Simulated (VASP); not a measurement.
# Settings for BeS: surface energy

BeS, slab, 16 atoms in the cell. RPBE; PAW potentials S, Be (PBE set). VASP 6.6.1.

Wanted: surface energy within 0.02 J/m²; top spacing change within 0.8 % of the bulk spacing; face levels within 0.05 eV.

Crystal: BeS, F-43m; Vacuum (Å): 12; k-point spacing in the plane (1/Å): 0.35; Face: (1 1 0).

Face levels: vacuum level at each face, counted from the valence top.

The series start from free planes on each face: 2; EDIFFG: -0.02; SCF threshold EDIFF (eV): 1e-6; ionic algorithm: IBRION 2; LREAL: .FALSE.; Cutoff ENCUT (eV): 340; atomic planes: 6. Each series keeps the choices made before it, and each single choice may use up half of a tolerance. Times cover all steps of a run.

## Free planes on each face

| Free planes on each face | Surface energy (J/m²) | Top spacing change (% of the bulk spacing) | Face levels, largest deviation (eV) |
|---|---|---|---|
| 1 | 0.479 | -10.14 | 0.085 |
| 2 | 0.469 | -10.89 | 0.009 |
| all (reference) | 0.467 | -10.92 | 0.000 |

Chosen: 2, the loosest value from which every tighter one stays within half of the tolerance.

## EDIFFG

| EDIFFG | Surface energy (J/m²) | Top spacing change (% of the bulk spacing) | Face levels, largest deviation (eV) |
|---|---|---|---|
| -0.1 | 0.470 | -11.19 | 0.006 |
| -0.05 | 0.470 | -11.19 | 0.006 |
| -0.02 | 0.469 | -10.89 | 0.004 |
| -0.01 | 0.469 | -10.88 | 0.000 |
| -0.005 (reference) | 0.469 | -10.87 | 0.000 |

Chosen: -0.1.

## SCF threshold EDIFF (eV)

| SCF threshold EDIFF (eV) | Surface energy (J/m²) | Top spacing change (% of the bulk spacing) | Face levels, largest deviation (eV) | Time (s) |
|---|---|---|---|---|
| 0.0001 | 0.470 | -11.19 | 0.001 | 198 |
| 1e-5 | 0.470 | -11.28 | 0.003 | 264 |
| 1e-6 | 0.470 | -11.19 | 0.001 | 251 |
| 1e-7 (reference) | 0.470 | -11.19 | 0.000 | 327 |

Chosen: 0.0001.

## Ionic algorithm

| Ionic algorithm | Surface energy (J/m²) | Top spacing change (% of the bulk spacing) | Face levels, largest deviation (eV) | Time (s) |
|---|---|---|---|---|
| IBRION 2 | 0.470 | -11.19 | 0.000 | 198 |
| IBRION 1 | 0.479 | -9.96 | 0.049 | 118 |
| IBRION 1, MAXMIX 40 | 0.474 | -10.61 | 0.013 | 133 |
| IBRION 2, POTIM 0.2 | 0.470 | -11.17 | 0.007 | 148 |
| IBRION 3 | 0.471 | -10.57 | 0.013 | 205 |

Chosen: IBRION 2, POTIM 0.2; it saves 49.2 s of 198.

## LREAL

| LREAL | Surface energy (J/m²) | Top spacing change (% of the bulk spacing) | Face levels, largest deviation (eV) | Time (s) |
|---|---|---|---|---|
| .FALSE. | 0.470 | -11.17 | 0.000 | 148 |
| Auto | 0.470 | -11.17 | 0.001 | 194 |

Chosen: .FALSE.; no other choice that stays within half of the tolerance saves 30 % of the time.

## Cutoff ENCUT (eV)

| Cutoff ENCUT (eV) | Surface energy (J/m²) | Top spacing change (% of the bulk spacing) | Face levels, largest deviation (eV) | Time (s) |
|---|---|---|---|---|
| 260 | 0.471 | -11.12 | 0.001 | 145 |
| 300 | 0.470 | -11.18 | 0.005 | 132 |
| 340 | 0.470 | -11.17 | 0.003 | 148 |
| 390 (reference) | 0.470 | -11.18 | 0.000 | 209 |

Chosen: 260.

## Atomic planes

| Atomic planes | Surface energy (J/m²) | Top spacing change (% of the bulk spacing) | Face levels, largest deviation (eV) | Time (s) |
|---|---|---|---|---|
| 4 | 0.463 | -10.83 | 0.092 | 66 |
| 6 | 0.471 | -11.12 | 0.066 | 145 |
| 8 | 0.472 | -11.22 | 0.021 | 149 |
| 10 (reference) | 0.471 | -11.23 | 0.000 | 206 |

Chosen: 8.

## All choices together

| Input | Surface energy (J/m²) | Top spacing change (% of the bulk spacing) | Face levels, largest deviation (eV) | Time (s) |
|---|---|---|---|---|
| chosen settings | 0.472 | -11.22 | 0.011 | 149 |
| reference settings throughout | 0.468 | -10.96 | 0.000 | 1376 |

The tolerance is met.

Values of the reference run: Face levels: 6.419, 6.419 eV.

## The input

INCAR.step1:
```
SYSTEM = BeS
PREC = Accurate ; ENCUT = 260
EDIFF = 1E-4 ; ISMEAR = 0
SIGMA = 0.05 ; LREAL = .FALSE.
LASPH = .TRUE. ; ALGO = Normal
NELM = 120 ; LWAVE = .FALSE.
LCHARG = .FALSE. ; GGA = RP
KPAR = 8
```

INCAR.step3, as INCAR.step1 but for:
```
+ LVHAR = .TRUE.
+ LVACPOTAV = .TRUE.
+ LDIPOL = .TRUE.
+ IDIPOL = 3
+ DIPOL = 0.5 0.5 0.5
+ IBRION = 2
+ NSW = 80
+ EDIFFG = -0.1
+ ISIF = 2
+ POTIM = 0.2
```

KPOINTS.step1:
```
Automatic mesh
0
Gamma
  6 4 31
  0 0 0
```

KPOINTS.step2:
```
Automatic mesh
0
Gamma
  6 4 1
  0 0 0
```

POSCAR.step1:
```
BeS
1.0
    3.4766117610      0.0000000000      0.0000000000
    0.0000000000      4.9166715034      0.0000000000
    1.7383058805      2.4583357517      1.7383058805
S Be
1 1
Direct
    0.5000000000      0.7500000000      0.0000000000
    0.0000000000      0.0000000000      0.0000000000
```

POSCAR.step2:
```
BeS
1.0
    3.4766117610      0.0000000000      0.0000000000
    0.0000000000      4.9166715034      0.0000000000
    0.0000000000      0.0000000000     24.1681411646
S Be
8 8
Direct
    0.7500000000      0.0000000000      0.2482607148
    0.2500000000      0.5000000000      0.3201862249
    0.7500000000      0.0000000000      0.3921117349
    0.2500000000      0.5000000000      0.4640372449
    0.7500000000      0.0000000000      0.5359627551
    0.2500000000      0.5000000000      0.6078882651
    0.7500000000      0.0000000000      0.6798137751
    0.2500000000      0.5000000000      0.7517392852
    0.2500000000      0.2500000000      0.2482607148
    0.7500000000      0.7500000000      0.3201862249
    0.2500000000      0.2500000000      0.3921117349
    0.7500000000      0.7500000000      0.4640372449
    0.2500000000      0.2500000000      0.5359627551
    0.7500000000      0.7500000000      0.6078882651
    0.2500000000      0.2500000000      0.6798137751
    0.7500000000      0.7500000000      0.7517392852
```

POSCAR.step3:
```
BeS
1.0
    3.4766117610      0.0000000000      0.0000000000
    0.0000000000      4.9166715034      0.0000000000
    0.0000000000      0.0000000000     24.1681411646
S Be
8 8
Selective dynamics
Direct
    0.7500000000      0.0000000000      0.2482607148  T T T
    0.2500000000      0.5000000000      0.3201862249  T T T
    0.7500000000      0.0000000000      0.3921117349  F F F
    0.2500000000      0.5000000000      0.4640372449  F F F
    0.7500000000      0.0000000000      0.5359627551  F F F
    0.2500000000      0.5000000000      0.6078882651  F F F
    0.7500000000      0.0000000000      0.6798137751  T T T
    0.2500000000      0.5000000000      0.7517392852  T T T
    0.2500000000      0.2500000000      0.2482607148  T T T
    0.7500000000      0.7500000000      0.3201862249  T T T
    0.2500000000      0.2500000000      0.3921117349  F F F
    0.7500000000      0.7500000000      0.4640372449  F F F
    0.2500000000      0.2500000000      0.5359627551  F F F
    0.7500000000      0.7500000000      0.6078882651  F F F
    0.2500000000      0.2500000000      0.6798137751  T T T
    0.7500000000      0.7500000000      0.7517392852  T T T
```

Commands (each step's output is kept before the next begins):
```
cat potpaw_PBE.64/S/POTCAR potpaw_PBE.64/Be/POTCAR > POTCAR
cp INCAR.step1 INCAR
cp KPOINTS.step1 KPOINTS
cp POSCAR.step1 POSCAR
mpirun -np 8 vasp_std > vasp.out
rm WAVECAR CHG
cp KPOINTS.step2 KPOINTS
cp POSCAR.step2 POSCAR
mpirun -np 8 vasp_std > vasp.out
rm WAVECAR CHG
cp INCAR.step3 INCAR
cp POSCAR.step3 POSCAR
mpirun -np 8 vasp_std > vasp.out
```

Limits: The face is cut as in the bulk; no reconstruction is tried; band edges are those on the mesh, and even and odd meshes hold different points.

The chosen input took VASP 6.6.1 149 s on 8 cores (Intel Xeon Platinum 8375C @ 2.90GHz (Ice Lake)), a shared host.
